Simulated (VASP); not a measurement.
A periodic (110) film of Ge (diamond) (bulk cell, no vacuum) under in-plane strain along [001], the other in-plane axis held at its unstrained LDA length, normal axis and ions relaxed with LDA. Gaps from mBJ without spin-orbit coupling in VASP (PAW), over mesh and path in the film cell's folded zone.

```json
[
 {"strain (%)": "-1", "gap (eV)": "0.710"},
 {"strain (%)": "+1", "gap (eV)": "0.728"}
]
```

Take the line through the two rows and predict the gap at -2 %.

The slope is 0.009 eV per cent, which gives 0.719 + (0.009)(-2) = 0.70 eV. The run gave 0.63 eV, -0.07 eV from the line, so the dependence isn't linear over this range; another valley or band may have taken over.

Runs of the series that failed, ran out of time, didn't relax or are held back are left out.

The compound is Ge in the diamond structure.
